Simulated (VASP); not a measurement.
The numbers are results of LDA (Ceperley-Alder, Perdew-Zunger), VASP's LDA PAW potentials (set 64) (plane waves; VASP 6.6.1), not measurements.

VASP ran on this input.

### POSCAR
```
C
1
    0.0000000000     1.7679180407     1.7679180407
    1.7679180407     0.0000000000     1.7679180407
    1.7679180407     1.7679180407     0.0000000000
C
2
Direct
  0.0000000000   0.0000000000   0.0000000000
  0.2500000000   0.2500000000   0.2500000000
```

KPOINTS:
```
Automatic mesh
0
Gamma
11 11 11
0 0 0
```

INCAR:
```
# general
SYSTEM = C
PREC   = Accurate
ENCUT  = 520
LREAL  = F   # projection in real space or not
LASPH  = T

# electronic loop
EDIFF  = 1E-8
NELM   = 100   # most electronic steps
ALGO   = Normal   # blocked Davidson

# smearing
ISMEAR = 0   # Gaussian
SIGMA  = 0.05   # width (eV)

# ions
IBRION = 1   # quasi-Newton
NSW    = 30   # most ionic steps
ISIF   = 2
EDIFFG = -0.001   # ionic stop

# output
LWAVE  = F
LCHARG = F
```

POTCAR, in this order: C (LDA.64 set). Program: vasp_std.

Output of the run:

OSZICAR:
```
       N       E                     dE             d eps       ncg     rms          rms(c)
DAV:   1    -0.163511321950E+01   -0.16351E+01   -0.50512E+03   936   0.987E+02
DAV:   2    -0.209659472419E+02   -0.19331E+02   -0.18213E+02  1360   0.111E+02
DAV:   3    -0.211059075923E+02   -0.13996E+00   -0.13996E+00  1032   0.122E+01
DAV:   4    -0.211060954035E+02   -0.18781E-03   -0.18781E-03  1240   0.492E-01
DAV:   5    -0.211060955012E+02   -0.97670E-07   -0.97670E-07   952   0.747E-03    0.589E+00
DAV:   6    -0.204682302637E+02    0.63787E+00   -0.51776E-01   928   0.559E+00    0.344E+00
DAV:   7    -0.202462856269E+02    0.22194E+00   -0.57220E-01  1080   0.586E+00    0.776E-01
DAV:   8    -0.202454814930E+02    0.80413E-03   -0.23166E-03   912   0.580E-01    0.262E-02
DAV:   9    -0.202454804010E+02    0.10920E-05   -0.12176E-05  1096   0.384E-02    0.237E-02
DAV:  10    -0.202454814597E+02   -0.10587E-05   -0.52008E-07  1024   0.842E-03    0.330E-03
DAV:  11    -0.202454814324E+02    0.27271E-07   -0.20455E-08  1072   0.137E-03    0.224E-04
DAV:  12    -0.202454814257E+02    0.67013E-08   -0.21456E-10   520   0.183E-04
   1 F= -.20245481E+02 E0= -.20245481E+02  d E =-.202455E+02
```

### OUTCAR
```
------------------------ aborting loop because EDIFF is reached ----------------------------------------
  FORCE on cell =-STRESS in cart. coord.  units (eV):
  Direction    XX          YY          ZZ          XY          YZ          ZX
  --------------------------------------------------------------------------------------
  Total       -0.0008582     -0.0008582     -0.0008582      0.0000000      0.0000000      0.0000000
  in kB       -0.1244177     -0.1244177     -0.1244177      0.0000000      0.0000000      0.0000000
  external PRESSURE =      -0.1244177 kB  Pullay stress =       0.0000000 kB
  volume of cell :       11.05
      direct lattice vectors                 reciprocal lattice vectors
     0.000000000  1.767918041  1.767918041    -0.282818541  0.282818541  0.282818541
     1.767918041  0.000000000  1.767918041     0.282818541 -0.282818541  0.282818541
     1.767918041  1.767918041  0.000000000     0.282818541  0.282818541 -0.282818541
 POSITION                                       TOTAL-FORCE (eV/Angst)
 -----------------------------------------------------------------------------------
      0.00000      0.00000      0.00000        -0.000000      0.000000     -0.000000
      0.88396      0.88396      0.88396         0.000000     -0.000000      0.000000
 -----------------------------------------------------------------------------------
    total drift:                                0.000000      0.000000      0.000000
  FREE ENERGIE OF THE ION-ELECTRON SYSTEM (eV)
  ---------------------------------------------------
  free  energy   TOTEN  =       -20.2454814257 eV

  energy  without entropy=      -20.2454814257  energy(sigma->0) =      -20.24548143

 reached required accuracy - stopping structural energy minimisation
```
(Selected blocks of OUTCAR.)

The compound is C in the diamond structure. It was relaxed first.
